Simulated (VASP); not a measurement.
Calculation: LDA (Ceperley-Alder, Perdew-Zunger), VASP's LDA PAW potentials (set 64) (plane waves; VASP).

Gaps are without spin-orbit coupling.

```yaml
volume_per_atom: 21.11 Å^3/atom
band gap (over mesh and band path): 0.46 eV
smallest direct gap (over mesh and band path): 1.28 eV
```

### Question
Which relaxed crystal gives these values?
A) ZnS, F-43m (216)
B) ZrO2, P4_2/nmc (137)
C) ZrS2, P-3m1 (164)
D) MgS2, C2/m (12)

### Answer
C, ZrS2, P-3m1 (164)
